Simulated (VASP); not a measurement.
# SnSO with PBEsol: from relaxation to properties

What structure does SnSO take at this level, and what are its properties? The steps: rough relaxation of the start cell, relaxing cell and atoms (PBEsol), single point with fields (PBEsol), band structure (PBEsol), density of states (PBEsol), optical spectrum (PBEsol), core-level energies (PBEsol) and total and projected DOS (PBEsol), changed input. The cell is invented: it takes the structure of a Materials Project entry for SnSeS (space group 156 there), with some of its atoms replaced by other elements, volume scaled by an estimate. It may not be a known or stable phase.

Calculated with VASP 6.6.1; PBEsol; plane waves and PAW (Sn_d, S, O); invented cell.

### Step 1. The structure

Before any relaxation, the start is as follows. It takes space group P3m1 (No. 156, trigonal). The conventional cell has a = 3.410 Å, b = 3.410 Å, c = 5.772 Å, α = 90.00°, β = 90.00°, γ = 120.00°. Nearest to Sn lie 3 S at 2.37 Å and 3 O at 2.44 Å. S has 3 Sn at 2.37 Å nearest. Nearest to O lie 3 Sn at 2.44 Å. It derives from SnSeS. it takes the structure of a Materials Project entry for SnSeS (space group 156 there), with some of its atoms replaced by other elements, volume scaled by an estimate. Farther neighbours and most contacts between anions are not listed.

As a file:

```xyz
3
Lattice="3.4104 0.0000 0.0000 -1.7052 2.9535 0.0000 0.0000 0.0000 5.7720" Properties=species:S:1:pos:R:3 pbc="T T T"
Sn    0.0000    1.9690    0.0441
S     1.7052    0.9845    1.3544
O     0.0000    0.0000    4.3735
```

### Step 2. Rough relaxation of the start cell

The start is only an estimate, so a cheap relaxation brings it near a minimum before any careful run. PBEsol restores the gradient expansion of exchange and is tuned for the cells of solids.

Input file INCAR:

```
SYSTEM = SnSO
PREC = Normal
ENCUT = 520
EDIFF = 1E-05
NELM = 60
ISMEAR = 0
SIGMA = 0.05
LREAL = .FALSE.
ALGO = Fast
GGA = PS
NBANDS = 19
LORBIT = 11
LWAVE = .FALSE.
LCHARG = .FALSE.
IBRION = 2
NSW = 40
ISIF = 3
EDIFFG = -0.04
```

Input file POSCAR:

```
SnSO
1.0
    3.4104040000      0.0000000000      0.0000000000
   -1.7052020000      2.9534970000      0.0000000000
    0.0000000000      0.0000000000      5.7720020000
Sn S O
1 1 1
Direct
    0.3333333300      0.6666666700      0.0076460600
    0.6666666700      0.3333333300      0.2346445400
    0.0000000000      0.0000000000      0.7577104000
```

Input file KPOINTS:

```
Automatic mesh
0
Gamma
6 6 3
0 0 0
```

PAW data sets: Sn_d, S and O (PBE family, release 64).

Launch:

```
> mpirun -np 1 vasp_std
```

The log of the run:

```text
[banner, memory and clock lines left out]
running    1 mpi-ranks, on    1 nodes
 distrk:  each k-point on    1 cores,    1 groups
 distr:  one band on    1 cores,    1 groups

 POSCAR found type information on POSCAR SnS O
 POSCAR found :  3 types and       3 ions
|                                                                             |
|               ----> ADVICE to this user running VASP <----                  |
|                                                                             |
|     You enforced a specific xc type in the INCAR file but a different       |
|     [... a line on the potential file left out ...]
|     I HOPE YOU KNOW WHAT YOU ARE DOING!                                     |
|                                                                             |

 LDA part: xc-table for (Slater+PW92), standard interpolation
 POSCAR, INCAR and KPOINTS ok, starting setup
 FFT: planning ... GRIDC
 FFT: planning ... GRID_SOFT
 FFT: planning ... GRID
 WAVECAR not read
 entering main loop
       N       E                     dE             d eps       ncg     rms          rms(c)
DAV:   1     0.233495410473E+03    0.23350E+03   -0.13213E+04   661   0.179E+03
DAV:   2     0.990112339884E+01   -0.22359E+03   -0.21463E+03   710   0.440E+02
DAV:   3    -0.160997719985E+02   -0.26001E+02   -0.25734E+02   746   0.135E+02
DAV:   4    -0.169726194149E+02   -0.87285E+00   -0.87144E+00   827   0.264E+01
DAV:   5    -0.169888848421E+02   -0.16265E-01   -0.16264E-01   799   0.376E+00    0.116E+01
RMM:   6    -0.155903499962E+02    0.13985E+01   -0.49744E+00   706   0.130E+01    0.861E+00
RMM:   7    -0.151101205438E+02    0.48023E+00   -0.71826E-01   716   0.531E+00    0.462E+00
RMM:   8    -0.150427995431E+02    0.67321E-01   -0.27293E-01   707   0.398E+00    0.732E-01
RMM:   9    -0.150448529712E+02   -0.20534E-02   -0.47602E-02   767   0.220E+00    0.324E-01
RMM:  10    -0.150446872761E+02    0.16570E-03   -0.86402E-03   753   0.852E-01    0.791E-02
RMM:  11    -0.150448416242E+02   -0.15435E-03   -0.26294E-03   845   0.403E-01    0.636E-02
RMM:  12    -0.150448596774E+02   -0.18053E-04   -0.27072E-04   773   0.143E-01    0.379E-02
RMM:  13    -0.150448671593E+02   -0.74819E-05   -0.58650E-05   636   0.654E-02
   1 F= -.15044867E+02 E0= -.15044867E+02  d E =-.150449E+02
 curvature:   0.00 expect dE= 0.000E+00 dE for cont linesearch  0.000E+00
 trial: gam= 0.00000 g(F)=  0.290E+01 g(S)=  0.167E+00 ort = 0.000E+00 (trialstep = 0.100E+01)
 search vector abs. value=  0.307E+01
 bond charge predicted
       N       E                     dE             d eps       ncg     rms          rms(c)
DAV:   1    -0.114154895730E+02    0.36294E+01   -0.12063E+03   694   0.505E+02    0.885E+00
RMM:   2    -0.148561951258E+02   -0.34407E+01   -0.42171E+01   665   0.619E+01    0.352E+00
RMM:   3    -0.158846896276E+02   -0.10285E+01   -0.10719E+01   751   0.297E+01    0.399E+00
RMM:   4    -0.160263784478E+02   -0.14169E+00   -0.15834E+00   835   0.128E+01    0.339E+00
RMM:   5    -0.160304916094E+02   -0.41132E-02   -0.32215E-01   765   0.546E+00    0.105E+00
RMM:   6    -0.160322285816E+02   -0.17370E-02   -0.47629E-02   828   0.212E+00    0.425E-01
RMM:   7    -0.160323104817E+02   -0.81900E-04   -0.10286E-02   841   0.799E-01    0.108E-01
RMM:   8    -0.160324349316E+02   -0.12445E-03   -0.17957E-03   847   0.333E-01    0.388E-02
RMM:   9    -0.160324790151E+02   -0.44084E-04   -0.39901E-04   782   0.142E-01    0.331E-02
RMM:  10    -0.160324825607E+02   -0.35456E-05   -0.57125E-05   582   0.562E-02
   2 F= -.16032483E+02 E0= -.16032006E+02  d E =-.987615E+00
[... from here on, the cycles between the ionic steps are left out ...]
   3 F= -.16109853E+02 E0= -.16109412E+02  d E =-.106499E+01
   4 F= -.16189895E+02 E0= -.16189584E+02  d E =-.800421E-01
   5 F= -.16271480E+02 E0= -.16271080E+02  d E =-.161627E+00
   6 F= -.16271508E+02 E0= -.16271113E+02  d E =-.161655E+00
   7 F= -.16278537E+02 E0= -.16278537E+02  d E =-.702911E-02
   8 F= -.16278550E+02 E0= -.16278550E+02  d E =-.704199E-02
   9 F= -.16279243E+02 E0= -.16279243E+02  d E =-.693181E-03
  10 F= -.16279256E+02 E0= -.16279256E+02  d E =-.705952E-03
 curvature:  -0.42 expect dE=-0.252E-03 dE for cont linesearch -0.318E-06
 trial: gam= 0.26224 g(F)=  0.390E-03 g(S)=  0.205E-03 ort = 0.409E-04 (trialstep = 0.866E+00)
 search vector abs. value=  0.770E-03
 bond charge predicted
       N       E                     dE             d eps       ncg     rms          rms(c)
DAV:   1    -0.162796635177E+02   -0.40759E-03   -0.12750E-01   815   0.311E+00    0.130E-01
RMM:   2    -0.162795455307E+02    0.11799E-03   -0.25586E-03   680   0.464E-01    0.584E-02
RMM:   3    -0.162795041994E+02    0.41331E-04   -0.42918E-04   770   0.205E-01    0.274E-02
RMM:   4    -0.162794940846E+02    0.10115E-04   -0.11809E-04   788   0.103E-01    0.124E-02
RMM:   5    -0.162794957430E+02   -0.16584E-05   -0.26288E-05   498   0.460E-02
  11 F= -.16279496E+02 E0= -.16279495E+02  d E =-.239770E-03
 trial-energy change:   -0.000240  1 .order   -0.000240   -0.000525    0.000046
 step:   0.7968(harm=  0.7968)  dis= 0.00364  next Energy=   -16.279497 (dE=-0.241E-03)
 reached required accuracy - stopping structural energy minimisation
```

Elapsed: 47 s, on 1 MPI rank of AMD EPYC 7R43, shared host; peak memory 0.11 GiB.

Lines that name or quote the potential files are left out of all logs, and their timing lines are given in words.

Parts of OUTCAR (step 2):

```text
ion  position               nearest neighbor table
   1  0.333  0.667  0.008-   2 2.37   2 2.37   2 2.37   3 2.44   3 2.44   3 2.44
   2  0.667  0.333  0.235-   1 2.37   1 2.37   1 2.37
   3  0.000  0.000  0.758-   1 2.44   1 2.44   1 2.44

  LATTYP: Found a hexagonal cell.
 ALAT       =     3.4104040000
 C/A-ratio  =     1.6924686929

 Subroutine GETGRP returns: Found  6 space group operations
 (whereof  6 operations were pure point group operations)

The static configuration has the point symmetry C_3v.

 Found     17 irreducible k-points:

   k-points           NKPTS =     17   k-points in BZ     NKDIM =     17   number of bands    NBANDS=     19

   dimension x,y,z NGX =    20 NGY =   20 NGZ =   32
   dimension x,y,z NGXF=    40 NGYF=   40 NGZF=   64

   ENCUT  =  520.0 eV  38.22 Ry    6.18 a.u.   6.34  6.34 10.73*2*pi/ulx,y,z

   NELECT =      26.0000    total number of electrons

 k-points in reciprocal lattice and weights: Automatic mesh
   0.00000000  0.00000000  0.00000000       0.009
   0.16666667  0.00000000  0.00000000       0.056
   0.33333333  0.00000000  0.00000000       0.056
   0.50000000  0.00000000  0.00000000       0.028
   0.16666667  0.16666667  0.00000000       0.056
   0.33333333  0.16666667  0.00000000       0.111
   0.33333333  0.33333333  0.00000000       0.019
   0.00000000  0.00000000  0.33333333       0.019
   0.16666667  0.00000000  0.33333333       0.056
[...]
-0.16666667  0.50000000  0.33333333       0.111
   0.33333333  0.33333333  0.33333333       0.037

 average (electrostatic) potential at core
       1-101.5382       2 -85.5085       3 -69.9356

 E-fermi :   5.1187

 k-point     1 :       0.0000    0.0000    0.0000
  band No.  band energies     occupation
    ...
      9       2.1306      2.00000
     10       2.1306      2.00000
     11       3.7844      2.00000
     12       4.9564      2.00000
     13       4.9564      2.00000
     14       5.2466      0.00030
     15       9.6317      0.00000
     16      11.8234      0.00000
     17      11.8234      0.00000
     18      15.1782      0.00000
    ...

 k-point     2 :       0.1667    0.0000    0.0000
  band No.  band energies     occupation
    ...
      9       1.1633      2.00000
     10       1.8319      2.00000
     11       3.3974      2.00000
     12       3.9397      2.00000
     13       4.7419      2.00000
     14       6.3445      0.00000
     15       9.8794      0.00000
     16      11.8566      0.00000
     17      12.4390      0.00000
     18      14.1995      0.00000
    ...

 k-point     3 :       0.3333    0.0000    0.0000
  band No.  band energies     occupation
    ...
      9       0.3671      2.00000
     10       1.2704      2.00000
     11       1.9703      2.00000
     12       3.8252      2.00000
     13       4.4258      2.00000
     14       7.2587      0.00000
     15       9.2592      0.00000
     16      11.5845      0.00000
     17      12.6092      0.00000
     18      12.9439      0.00000
    ...

  Total        0.0162209      0.0162209      0.0175843      0.0000000     -0.0000000      0.0000000
  in kB        0.4739372      0.4739374      0.5137726      0.0000000     -0.0000000      0.0000000
  external PRESSURE =       0.4872157 kB  Pullay stress =       0.0000000 kB

  energy-cutoff  :      520.00
  volume of cell :       54.84
      direct lattice vectors                 reciprocal lattice vectors
     3.425641968  0.000000000 -0.000000000     0.291916087  0.168537803  0.000000000
    -1.712820984  2.966693472  0.000000000    -0.000000000  0.337075606  0.000000000
    -0.000000000 -0.000000000  5.395742776     0.000000000 -0.000000000  0.185331296

 POSITION                                       TOTAL-FORCE (eV/Angst)
 -----------------------------------------------------------------------------------
     -0.00000      1.97780      5.20010        -0.000000     -0.000000      0.018149
      1.71282      0.98890      1.33051         0.000000      0.000000     -0.018296
     -0.00000     -0.00000      4.26089        -0.000000     -0.000000      0.000147
 -----------------------------------------------------------------------------------
    total drift:                               -0.000005      0.000019      0.007754

  FREE ENERGIE OF THE ION-ELECTRON SYSTEM (eV)
  ---------------------------------------------------
  free  energy   TOTEN  =       -16.2794957430 eV

  energy  without entropy=      -16.2794949556  energy(sigma->0) =      -16.27949535

 reached required accuracy - stopping structural energy minimisation

 total charge
# of ion       s       p       d       tot
------------------------------------------
    1        0.977   1.029  10.216  12.222
    2        1.361   2.364   0.000   3.725
    3        1.572   3.349   0.000   4.922
--------------------------------------------------
tot          3.910   6.742  10.216  20.868

[... 3 further parts left out ...]
```

The gap is read on the k-mesh alone, so it is an upper bound where the band edges lie off the mesh. The bonds form layers, held to each other by dispersion, which PBEsol lacks, so the spacing between them is unreliable. This relaxation is a rough one on cheap settings, only to bring the start near its minimum. The PAW data sets were made with PBE, which is usual practice but a small mismatch for other functionals. The run keeps the 6 symmetry operations of its start, so it cannot find a distortion of lower symmetry.

The steps of the relaxation:

| step | energy less that of the first step (eV) | largest force (eV/Å) | pressure (GPa) | volume (Å³) |
| --- | --- | --- | --- | --- |
| 1 | 0.0000 | 6.3208 | 1.34 | 58.14 |
| 2 | -0.9876 | 1.8630 | -8.93 | 59.44 |
| 3 | -1.0650 | 1.1851 | -7.88 | 59.14 |
| 4 | -1.1450 | 0.9289 | 7.42 | 51.78 |
| 5 | -1.2266 | 0.3139 | -0.04 | 54.64 |
| 6 | -1.2266 | 0.3005 | 0.18 | 54.56 |
| 7 | -1.2337 | 0.0844 | 0.41 | 54.64 |
| 8 | -1.2337 | 0.1103 | 0.36 | 54.65 |
| 9 | -1.2344 | 0.0623 | -0.24 | 54.94 |
| 10 | -1.2344 | 0.0728 | -0.19 | 54.91 |
| 11 | -1.2346 | 0.0183 | 0.05 | 54.84 |

```csv
"conventional cell, symmetrised",before,after,change
a (Å),3.410,3.426,+0.4 %
b (Å),3.410,3.426,+0.4 %
c (Å),5.772,5.396,-6.5 %
volume (Å³/atom),19.38,18.28,-5.7 %
```

The atoms that moved most (Å, as changes of fractional coordinates times the final cell):

```
atom     dx     dy      dz  length
 Sn1  0.000  0.000  -0.237   0.237
  O3  0.000  0.000   0.172   0.172
  S2  0.000  0.000   0.064   0.064
```

Final coordinates:

```cif
data_structure
_symmetry_space_group_name_H-M 'P 1'
_symmetry_Int_Tables_number 1
_cell_length_a 3.4256
_cell_length_b 3.4256
_cell_length_c 5.3957
_cell_angle_alpha 90.000
_cell_angle_beta 90.000
_cell_angle_gamma 120.000
_cell_volume 54.84
loop_
_atom_site_label
_atom_site_type_symbol
_atom_site_fract_x
_atom_site_fract_y
_atom_site_fract_z
_atom_site_occupancy
Sn1 Sn 0.33333 0.66667 0.96374 1
S2 S 0.66667 0.33333 0.24658 1
O3 O 0.00000 0.00000 0.78968 1
```

A gap read on the k-mesh alone can miss the band edges.

This step gave:

| Item | Value |
| --- | --- |
| electrons | 26 |
| bands | 19 |
| irreducible k-points | 17 |
| symmetry operations | 6 |
| free energy (TOTEN) | -16.28 eV |
| Fermi energy | 5.119 eV |
| pressure | 0.04872 GPa |
| metallic | no |
| valence top at k | 0, 0, 0.3333 |
| conduction bottom at k | 0, 0, 0 |
| least direct gap at k | 0, 0, 0 |
| SCF cycles over all ionic steps | 78 |
| gap on the k-mesh | 0.2683 eV |
| least direct gap on the k-mesh | 0.2902 eV |

It ends with a largest force of 0.018 eV/Å and a pressure of 0.05 GPa.

(Continued in part 2 of 4.)

[Lines on the potential files, build, host, timing and source positions are cut from VASP's logs without a mark.]

[Logs are printed without paths, hosts, clocks, repeated set-up lines and the standing remarks that a program may print on its own settings, such as how far it seeks lower states.]

[Hosts, paths, dates, database ids (printed as entryN), source tags and the programs' standing remarks are cut or masked in the printed files.]

[A measured line is paired with the nearest computed mode of its activity, which favours agreement.]

[In band tables of VASP the shares of atoms and orbitals are scaled to a sum of 1 inside the atoms' spheres.]
